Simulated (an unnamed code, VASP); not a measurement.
One calculation of BeBPd3, two programs

INCAR

```
PREC = Accurate
ENCUT = 600
EDIFF = 1E-7
ISMEAR = 0
SIGMA = 0.1
LREAL = False
LASPH = True
NELM = 100
ALGO = Normal
ISIF = 3
LWAVE = False
LCHARG = False
GGA = PE
IBRION = 2
NSW = 100
EDIFFG = -0.005
```

File KPOINTS:

```
regular mesh
0
Gamma
  10 10 10
```

Contents of POSCAR:

```
BeBPd3
1.0
    4.0879611173      0.0000000000      0.0000000000
    0.0000000000      4.0879611173      0.0000000000
    0.0000000000      0.0000000000      4.0879611173
Be B Pd
1 1 3
Direct
    0.5000000000      0.5000000000      0.5000000000
    0.0000000000      0.0000000000      0.0000000000
    0.5000000000      0.0000000000      0.0000000000
    0.0000000000      0.5000000000      0.0000000000
    0.0000000000      0.0000000000      0.5000000000
```

Input for the unnamed code:

```yaml
crystal:
  lattice:
    - [4.0879611173, 0.0, 0.0]
    - [0.0, 4.0879611173, 0.0]
    - [0.0, 0.0, 4.0879611173]
  atoms:
    - { symbol: Be, position: [0.5, 0.5, 0.5] }
    - { symbol: B, position: [0.0, 0.0, 0.0] }
    - { symbol: Pd, position: [0.5, 0.0, 0.0] }
    - { symbol: Pd, position: [0.0, 0.5, 0.0] }
    - { symbol: Pd, position: [0.0, 0.0, 0.5] }
basis:
  ecutwfc: 420
kpoints:
  mp_grid: { grid: [10, 10, 10] }
hamiltonian:
  xc: pbe
scf:
  occupations: { method: gaussian, width: 0.1 }
output:
  forces: true
  stress: true
  eigenvalues: true
relax:
  adjacent_minimum: "off"
  f_tol: 0.005
  max_steps: 80
  cell: { stress_tol: 0.05 }
```

The cell comes from a database or a generator and needn't be the stable form of this composition.

Alike in both runs: task relaxation of cell and atoms; functional PBE; k mesh 10 × 10 × 10; occupations gaussian, width 0.1 eV; no spin polarisation.

```csv
,VASP,unnamed code
version,VASP 6.6.1,unnamed code
potentials or method,"VASP PAW PBE potentials, release 64 (Be, B, Pd)","scalar-relativistic, plane waves, PAW"
plane-wave cutoff (eV),600,420
valence electrons in the cell,35,59
```

```csv
,VASP,unnamed code,unnamed code less VASP
"gap on the k mesh at the Fermi level, each at its own relaxed structure (eV)",none,none,-
relaxed volume (Å³/atom),13.68,13.68,-0.002
relaxed cell length with the largest relative difference (Å),4.090,4.090,-0.0002
```

A gap of «none» marks a metal or a gap that the smearing closes. The two sets of potentials don't hold the same shells in valence.
